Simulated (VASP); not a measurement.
VASP runs on Gd (hcp) share one base input (PBE GGA, plane waves, VASP's PBE PAW potentials (set 64)) and change the settings named in each case.

**POSCAR**
```
Gd
1
    1.8150000000    -3.1436720000     0.0000000000
    1.8150000000     3.1436720000     0.0000000000
    0.0000000000     0.0000000000     5.7800000000
Gd
2
Direct
  0.3333330000   0.6666670000   0.2500000000
  0.6666670000   0.3333330000   0.7500000000
```

**KPOINTS**
```
kpoints
0
gamma
  10 10 5
```

INCAR:
```
EDIFF = 1E-7   ! SCF stop (eV)
LCHARG = .FALSE.
LREAL = .FALSE.
LASPH = .TRUE.   ! aspherical one-centre terms
SIGMA = 0.1   ! width (eV)
ISIF = 2   ! forces and stress, cell fixed
ENCUT = 550
LMAXMIX = 6
ISMEAR = 1
GGA = PE
PREC = Accurate
ALGO = Normal
NELM = 100   ! most electronic steps
LWAVE = .FALSE.
SYSTEM = Gd
```

POTCAR, in this order: Gd_3 (PBE.64 set). Program: vasp_std.

```csv
change,electronic steps
base run,13
"NBANDS = 10, NEDOS = 601",12
"NBANDS = 11, NEDOS = 601",13
"NBANDS = 13, NEDOS = 601",13
"NBANDS = 17, NEDOS = 601",13
"NBANDS = 25, NEDOS = 601",13
"NBANDS = 41, NEDOS = 601",13
"NBANDS = 73, NEDOS = 601",12
"NBANDS = 137, NEDOS = 601",12
```
 The 4f electrons are frozen in the core of the lanthanide potential, so the 4f levels and their magnetism are missing. The runs are not spin-polarised, though real Gd is a ferromagnetic metal.

The compound is Gd in the hcp structure. The cell was not relaxed at this level.
